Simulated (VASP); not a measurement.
A convergence study with VASP on Cr (bcc, AFM order): one setting is varied, all else stays as given below, so the limit is that of these other settings. Each run relaxes cell and ions from the cell shown.

```yaml
crystal:
  lattice:
    - [2.88000, 0.00000, 0.00000]
    - [0.00000, 2.88000, 0.00000]
    - [0.00000, 0.00000, 2.88000]
  atoms:
    - { symbol: Cr, position: [0.00000, 0.00000, 0.00000], spin: 1.5 }
    - { symbol: Cr, position: [0.50000, 0.50000, 0.50000], spin: -1.5 }
```

All values below come from PBE GGA, VASP's PBE PAW potentials (set 64) (plane waves; VASP). The tightest run used: 550 eV cut-off, 17×17×17 Γ-centred mesh, first-order Methfessel-Paxton smearing of 0.10 eV, potentials Cr_pv.

```csv
setting,relaxed volume (Å³/atom),E (eV/atom),irreducible k-points
2×2×2 mesh,11.372,-8.8105,4
3×3×3 mesh,11.633,-9.4725,4
4×4×4 mesh,11.446,-9.5761,10
5×5×5 mesh,11.874,-9.5199,10
```

Q: These are the cheaper rows. Estimate the results at 17×17×17 mesh, and how far the last row shown lies from them.

A: 
```
quantity                  tightest run  last row shown is off by
------------------------  ------------  ------------------------
relaxed volume (Å³/atom)        11.766                     0.108
E (eV/atom)                    -9.5310                    0.0111
```

Left out are rungs that failed or repeat a setting and relaxations that didn't move; long series are thinned to 24 rows.

The compound is Cr in the bcc, AFM order structure.
